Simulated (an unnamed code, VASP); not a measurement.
# Cross-check of NaGeF3 between VASP and the unnamed code, part 3 of 3

One calculation is typed for both programs; each brings its own data sets. How far apart do they land? The cell is generated by rule, not measured, and may not be a known phase. The cell is taken from a series of runs on this material, whose earlier steps may have relaxed, scaled, displaced or heated it; both programs get it as it stands.

VASP 6.6.1 and the unnamed code.

So far: Set-up; VASP: zone-centre phonons, PBEsol.

The structure was built from a prototype and need not be the compound's stable phase.

## (3) the unnamed code: zone-centre phonons, PBEsol

Level of this step: the unnamed code beside VASP: Kohn-Sham DFT, plane waves, PBEsol (unnamed code).

The unnamed code runs on its PAW soft_1 files.

The same cell, functional and mesh now go to the unnamed code, which takes its cutoff from its data sets.

The input, input.yaml:

```yaml
crystal:
  lattice:
    - [4.2688739581, 0.0, 0.0]
    - [0.0, 4.2688739581, 0.0]
    - [0.0, 0.0, 5.5293626145]
  atoms:
    - { symbol: Na, position: [0.0, 0.0, 0.1947109484] }
    - { symbol: Ge, position: [0.5, 0.5, 0.4486529925] }
    - { symbol: F, position: [0.5, 0.0, 0.3798572814] }
    - { symbol: F, position: [0.5, 0.5, 0.114358679] }
    - { symbol: F, position: [0.0, 0.5, 0.3798572814] }
kpoints:
  mp_grid: { grid: [6, 6, 4] }
hamiltonian:
  xc: pbesol
  pseudopotentials: { kind: paw, paw: { folder: soft_1 }, xc_functional: pbe }
scf:
  occupations: { method: fixed }
output:
  eigenvalues: true
phonons:
  method: dfpt
  dielectric: true
  rigid_motions: translations
```

On the command line:

```console
$ dft run input.yaml --threads 8 --pin off --max-ram 16384MiB --backend cpu --events-out ev --progress --plain --runs-dir out
```

Numbers of over 12 decimals in the logs are rounded to 6 here.

What it wrote:

```text
Engine: dft, aarch64-unknown-linux-gnu
Pseudopotentials: kind: paw
Pseudopotential: Na, paw, valence charge 9, recommended cutoff 420 eV (normal), soft_1/Na.paw
Pseudopotential: Ge, paw, valence charge 14, recommended cutoff 420 eV (normal), soft_1/Ge.paw
Pseudopotential: F, paw, valence charge 7, recommended cutoff 420 eV (normal), soft_1/F.paw
Functional definition: PBEsol
  exchange = pbesol_x
  correlation = pbesol_c
Crystal: 5 atoms, lattice volume = 100.763 Å³
Basis set: ecut = 420 eV, 1979 PW (Γ), exchange–correlation on 60×60×80 points (8 copies of the dense FFT grid, shifted against one another)
Bands: 27, of which v1, the nominal top of the filled ones, is band 22 counted from 1 (21 counted from 0)
Symmetry: 8 space group operations
k-points: 76 of 144 (irreducible under 1 space group operation, time reversal used)
Non-local potential: Na, projectors of the file, l = 0: 3, l = 1: 2, l = 2: 1
Non-local potential: Ge, projectors of the file, l = 0: 2, l = 1: 2, l = 2: 3, l = 3: 1
Non-local potential: F, projectors of the file, l = 0: 2, l = 1: 2, l = 2: 1
PAW form: soft (Blöchl's): semilocal exchange-correlation on the pseudo side does not see the compensation charge
PAW frozen core: Na, regenerated for the run's functional, and the local potential with it (the file was generated under x = pbe(κ = 0.804, μ = 0.219515), c = pbe(β = 0.066725))
PAW frozen core: Ge, regenerated for the run's functional, and the local potential with it (the file was generated under x = pbe(κ = 0.804, μ = 0.219515), c = pbe(β = 0.066725))
PAW frozen core: F, regenerated for the run's functional, and the local potential with it (the file was generated under x = pbe(κ = 0.804, μ = 0.219515), c = pbe(β = 0.066725))
PAW one-centre angular grid: Na, 110 points (default); XC on 64 Gauss nodes
PAW one-centre angular grid: Ge, 590 points (default); XC on 64 Gauss nodes
PAW one-centre angular grid: F, 110 points (default); XC on 64 Gauss nodes
Initial density: superposition of atomic densities (chi_scale 0.1, normalization cell, long waves kept (reshape's long-wave potential 0.06 eV rms))
Initial wavefunctions: pseudopotential atomic-orbital guess
Functional: x = pbesol(κ = 0.804, μ = 0.123457), c = pbesol(β = 0.046)
SCF iter   1: F=—  HF=-8138.742337 eV  |F-HF|=—  |Δ(HF+E_count)|=         —  Δρ=1.36e-1  dr2=1.51e1  ethr=3.10e-3  ⟨swp⟩=4.3  Hψ=7042  notcnv=0  defer=189
preconditioner: auto → Resta (q_TF=auto, 2.376 Å⁻¹)  ε∞=3.2  [insulator: Δε(μ)=3.326 eV  Ē_g=12.785 eV  n_scr=28 (ndim 8)  ℏωp=18.9 eV  f_vac=0.316  ε∞_Penn≈3.2]
SCF iter   2: F=—  HF=-8134.345305 eV  |F-HF|=—  |Δ(HF+E_count)|=    4.40e0  Δρ=5.43e-2  dr2=2.00e0  ethr=3.10e-3  ⟨swp⟩=4.0  Hψ=4986  notcnv=0  defer=198
SCF iter   3: F=—  HF=-8133.780753 eV  |F-HF|=—  |Δ(HF+E_count)|=   5.65e-1  Δρ=1.95e-2  dr2=4.83e-1  ethr=3.10e-3  ⟨swp⟩=2.2  Hψ=3874  notcnv=0  defer=136
SCF iter   4: F=—  HF=-8133.624945 eV  |F-HF|=—  |Δ(HF+E_count)|=   1.56e-1  Δρ=6.15e-3  dr2=6.41e-2  ethr=1.10e-3  ⟨swp⟩=3.0  Hψ=3598  notcnv=0  defer=198
SCF iter   5: F=—  HF=-8133.618703 eV  |F-HF|=—  |Δ(HF+E_count)|=   6.24e-3  Δρ=3.70e-3  dr2=1.22e-2  ethr=1.46e-4  ⟨swp⟩=2.2  Hψ=3598  notcnv=0  defer=228
SCF iter   6: F=—  HF=-8133.620711 eV  |F-HF|=—  |Δ(HF+E_count)|=   2.01e-3  Δρ=1.66e-3  dr2=2.27e-3  ethr=2.77e-5  ⟨swp⟩=2.7  Hψ=3361  notcnv=0  defer=226
SCF iter   7: F=—  HF=-8133.622364 eV  |F-HF|=—  |Δ(HF+E_count)|=   1.65e-3  Δρ=3.35e-4  dr2=2.26e-4  ethr=5.15e-6  ⟨swp⟩=2.9  Hψ=3005  notcnv=0  defer=228
SCF iter   8: F=—  HF=-8133.623056 eV  |F-HF|=—  |Δ(HF+E_count)|=   6.92e-4  Δρ=1.05e-4  dr2=1.65e-5  ethr=5.13e-7  ⟨swp⟩=3.7  Hψ=3782  notcnv=0  defer=228
SCF iter   9: F=—  HF=-8133.623092 eV  |F-HF|=—  |Δ(HF+E_count)|=   3.65e-5  Δρ=3.75e-5  dr2=1.99e-6  ethr=3.75e-8  ⟨swp⟩=2.0  Hψ=3721  notcnv=0  defer=197
SCF iter  10: F=—  HF=-8133.623096 eV  |F-HF|=—  |Δ(HF+E_count)|=   4.06e-6  Δρ=1.72e-5  dr2=4.06e-7  ethr=4.51e-9  ⟨swp⟩=2.0  Hψ=3666  notcnv=0  defer=123
SCF iter  11: F=—  HF=-8133.623097 eV  |F-HF|=—  |Δ(HF+E_count)|=   8.30e-7  Δρ=5.02e-6  dr2=2.46e-8  ethr=9.23e-10  ⟨swp⟩=2.0  Hψ=2875  notcnv=0  defer=141
SCF iter  12: F=—  HF=-8133.623097 eV  |F-HF|=—  |Δ(HF+E_count)|=   4.83e-8  Δρ=3.06e-6  dr2=6.07e-9  ethr=5.60e-11  ⟨swp⟩=2.0  Hψ=3572  notcnv=0  defer=149
SCF iter  13: F=—  HF=-8133.623097 eV  |F-HF|=—  |Δ(HF+E_count)|=   1.29e-9  Δρ=6.33e-7  dr2=4.22e-10  ethr=1.38e-11  ⟨swp⟩=2.0  Hψ=3420  notcnv=0  defer=151
SCF iter  14: F=-8133.623097 eV  HF=-8133.623097 eV  |F-HF|=1.15e-10  |Δ(HF+E_count)|=   1.58e-9  Δρ=1.74e-7  dr2=3.28e-11  ethr=1.00e-12  ⟨swp⟩=13.4  Hψ=12578  notcnv=0
SCF 1 converged in 14 iterations: F = -8133.623097 eV  dr2 = 3.28e-11
  greatest PAW one-centre occupation: 0.999 electrons in one spin orbital (limit 2), on the Na atom at site 0 (counted from 0), in its partial waves of l = 0
DFPT response loops at Γ: preconditioner auto → none (the input reference at scf.mixing.eps_inf says where Resta's filter doesn't serve); β = 0.50; Broyden in place of MSR1
── the response to a field inside a basis, on 6×6×4 k-points: an SCF that follows is theirs, and a resumed run solves both again ──
Bands: 23, of which v1, the nominal top of the filled ones, is band 22 counted from 1 (21 counted from 0)
k-points: 12 of 144 (time reversal used)
Initial density: handed on by an earlier stage of this run
Initial wavefunctions: pseudopotential atomic-orbital guess (no wavefunctions were taken with the density)
Eigensolver: Dense (12 Hₖ)
SCF iter   1: F=—  HF=-8133.616434 eV  |F-HF|=—  |Δ(HF+E_count)|=         —  Δρ=3.46e-4  dr2=2.28e-5  ethr=1.00e-1
preconditioner: auto → Resta (q_TF=auto, 2.376 Å⁻¹)  ε∞=2.7  [insulator: Δε(μ)=4.093 eV  Ē_g=18.335 eV  n_scr=28 (ndim 8)  ℏωp=24.0 eV  f_vac=0.383  ε∞_Penn≈2.7]
SCF iter   2: F=—  HF=-8133.616431 eV  |F-HF|=—  |Δ(HF+E_count)|=   2.74e-6  Δρ=1.32e-4  dr2=7.10e-6  ethr=5.18e-8
SCF iter   3: F=—  HF=-8133.616431 eV  |F-HF|=—  |Δ(HF+E_count)|=   6.01e-8  Δρ=6.72e-5  dr2=8.74e-7  ethr=1.61e-8
SCF iter   4: F=-8133.616431 eV  HF=-8133.616431 eV  |F-HF|=1.79e-9  |Δ(HF+E_count)|=   8.86e-8  Δρ=3.02e-6  dr2=1.06e-8  ethr=1.99e-9
SCF 1 converged in 4 iterations: F = -8133.616431 eV  dr2 = 1.06e-8
DFPT response loops at Γ: mixed as the last ones told, above
SCF converged after 14 iterations
Free energy (F): -8133.623097 eV
Harris-Foulkes:  -8133.623097 eV  (|F-HF|=1.15e-10)
Internal energy: -8133.623097 eV  (E = F + TS)
E sigma→0 (E₀):  -8133.623097 eV
Fermi energy:    1.247029 eV
--- Per-component energies (eV) ---
  E_band       = -628.408925
  E_kinetic    = 795.931490
  E_local      = -7358.381224  (includes V_loc(G=0)·N_el)
  E_nonlocal   = 755.025058
  E_hartree    = 3089.513183
  E_xc         = -335.622876
  E_vxc        = -406.200401  (∫ρ·V_xc dr)
  E_paw        = -2842.571018  (= ΣΔE_a)
  E_vpaw       = -593.812555  (= ΣTr[D̂ρ^β])
  E_aug_tail   = 0.002192  (compensation charges beyond the density's cutoff)
  E_ewald      = -2238.619862
  E_core_change = 1.099960  (= ΣΔE_core)
  E_smearing   = -0.000000  (= −TS)
  E_closure    = 0.000000  (closes the sum)
  Σ components = -8133.623097   (vs F -8133.623097, Δ=0.00e0)
--- Band table (eV; the first three rows and the last of 76) ---
  k-point 0: bands = [... 18 lower, -2.2085, -1.6523, -1.6523, -0.6366, 5.7246, 7.4914, 8.3997, 8.3997, ... 1 higher]
  k-point 1: bands = [... 18 lower, -2.2128, -1.6591, -1.6591, -0.4343, 5.3917, 7.6080, 8.3564, 8.3564, ... 1 higher]
  k-point 2: bands = [... 18 lower, -2.2171, -1.6660, -1.6660, -0.2079, 5.0040, 8.0705, 8.3142, 8.3142, ... 1 higher]
  k-point 75: bands = [... 18 lower, -1.9627, -1.6614, -1.6614, 1.2470, 5.6236, 5.6236, 7.6931, 8.1204, ... 1 higher]
--- Phonons (Γ-DFPT): 9 representative perturbations + reference, on 76 of 144 k-points (Σ response iterations 29) ---
  k mesh reduced under 1 symmetry operation, with k and −k counted as one. Each operation leaves every solved perturbation unchanged. A smaller set is not considered because the run solves the response to a homogeneous field
  ASR residual: 1.872e-4 → 0.000e0 eV/Å²; symmetrization residual: 1.652e-5 eV/Å²
  ASR residual per site (eV/Å²): 1.60e-5 1.53e-6 3.53e-5 1.87e-4 3.53e-5
  Γ frequencies (cm⁻¹): -162.90 -162.90 0.00 0.00 0.00 112.76 112.76 141.41 179.39 185.87 185.87 245.08 254.17 254.17 494.15
  ε∞ (high-frequency dielectric tensor):
        2.469912    -0.000000     0.000000
       -0.000000     2.469912    -0.000000
        0.000000    -0.000000     1.918848
  softest optical mode at Γ: -162.90 cm⁻¹; the repairs (sum rule, projections) moved no ω² at Γ by more than (2.50 cm⁻¹)²
  Born effective charges Z* (e; rows j = field, columns β = displacement):
    site 0:
         1.15368   -0.00000    0.00000
        -0.00000    1.15368   -0.00000
         0.00000   -0.00000    0.86401
    site 1:
         3.40396    0.00000    0.00000
         0.00000    3.40396    0.00000
         0.00000   -0.00000    1.67056
    site 2:
        -0.57521   -0.00000   -0.00000
        -0.00000   -3.21245   -0.00000
        -0.00000   -0.00000   -0.46583
    site 3:
        -0.76997    0.00000   -0.00000
         0.00000   -0.76997    0.00000
        -0.00000    0.00000   -1.60291
    site 4:
        -3.21245   -0.00000   -0.00000
        -0.00000   -0.57521   -0.00000
        -0.00000   -0.00000   -0.46583
  Z* charge neutrality: 7.976e-4 e pre-enforcement
  solved inside a basis spanned on kpoints, on 6×6×4 k-points, its susceptibility summed on 10×10×8: ε∞ is read to err by 4.8e-3, Z* by 1.6e-2 e (field_mesh: kpoints solves on kpoints); Z* is corrected for what the basis lacks
  optical modes at Γ without the LO–TO term, one row a degenerate level:
      ω (cm⁻¹)  modes    IR ((D/Å)²/amu)
       -162.90      2            30.5911
        112.76      2             0.7730
        141.41      1             0.5419
        179.39      1             0.0000
        185.87      2             4.5996
        245.08      1             0.3421
[...]
optical modes at Γ + LO–TO along q̂ = [1.0000, 0.0000, 0.0000]:
      ω (cm⁻¹)  modes    IR ((D/Å)²/amu)
[...]
optical modes at Γ + LO–TO along q̂ = [0.0000, 1.0000, 0.0000]:
      ω (cm⁻¹)  modes    IR ((D/Å)²/amu)
[...]
optical modes at Γ + LO–TO along q̂ = [0.0000, 0.0000, 1.0000]:
      ω (cm⁻¹)  modes    IR ((D/Å)²/amu)
       -162.90      2            30.5911
        112.76      2             0.7730
        156.53      1             0.3036
        179.39      1             0.0000
        185.87      2             4.5996
        251.79      1             0.2639
        254.17      2             1.3761
        542.78      1             4.7152
```

The job ended after 44 s (8 threads of Arm Neoverse V1, shared host; peak memory 1.2 GiB).

In the SCF lines HF is the Harris–Foulkes energy and dr2 the Hartree energy of the density residual, in eV; the loop may stop once dr2 is under the threshold and the program's other checks hold. Hψ counts applications of the Hamiltonian.

## (4) Differences

Known differences besides the potentials themselves: fixed occupations in the unnamed code, narrow Gaussian smearing in VASP; VASP's response is taken on the typed mesh, the unnamed code refines its own for the field response alone; the data sets hold 44 valence electrons in the unnamed code (on its PAW soft_1 files) and 42 in VASP; the cutoff is 420 eV in the unnamed code and 600 eV in VASP; the unnamed code makes its cores anew for this functional, VASP keeps those of its PBE data sets. Total energies have different zeros and are not compared.

Compared:

```csv
quantity,unnamed code,VASP,difference
ε∞ xx,2.47,2.47,+0.06 %
ε∞ yy,2.47,2.47,+0.06 %
ε∞ zz,1.92,1.92,+0.05 %
Born charge of Na1 (mean of the diagonal) (e),1.06,1.06,0.00
Born charge of Ge2 (mean of the diagonal) (e),2.83,2.82,+0.01
Born charge of F3 (mean of the diagonal) (e),-1.42,-1.41,0.00
"optical mode 1 to 2 (imaginary, printed as negative) (cm⁻¹)",-162.9,-153.3,-9.6
optical mode 3 to 4 (cm⁻¹),112.8,115.3,-2.19 %
optical mode 5 (cm⁻¹),141.4,142.1,-0.51 %
optical mode 6 (cm⁻¹),179.4,174.6,+2.73 %
optical mode 7 to 8 (cm⁻¹),185.9,189.7,-2.01 %
optical mode 9 (cm⁻¹),245.1,243.6,+0.62 %
optical mode 10 to 11 (cm⁻¹),254.2,255.4,-0.47 %
optical mode 12 (cm⁻¹),494.1,497.0,-0.58 %
```

Modes are paired by rising frequency, not by their patterns, so a pair may set unlike modes beside each other; they are those without the splitting of longitudinal modes.

## (5) Results

* r.m.s. difference of the optical zone-centre modes, each program's sorted by frequency (zone-centre phonons, PBEsol): 4.7 cm⁻¹
* difference in optical mode 6 (zone-centre phonons, PBEsol): +2.7 %

What this shows: The r.m.s. difference of the optical zone-centre modes, each program's sorted by frequency is 4.7 cm⁻¹ (zone-centre phonons, PBEsol). The data sets hold unlike numbers of valence electrons (44 in the unnamed code and 42 in VASP), so part of the differences may come from the potentials. Among the rows given in per cent, the largest difference of the zone-centre phonons, PBEsol pair is in optical mode 6, +2.7 %. Such differences can come from data sets, numerical settings and the points named under the comparisons, not from the functional's error against experiment.

[Lines on the potential files, build, host, timing and source positions are cut from VASP's logs without a mark.]

[Logs are printed without paths, hosts, clocks, repeated set-up lines and the standing remarks that a program may print on its own settings, such as how far it seeks lower states.]

[Hosts, paths, dates, database ids (printed as entryN), source tags and the programs' standing remarks are cut or masked in the printed files.]

[VASP runs that did not converge can be left out without a line of their own.]
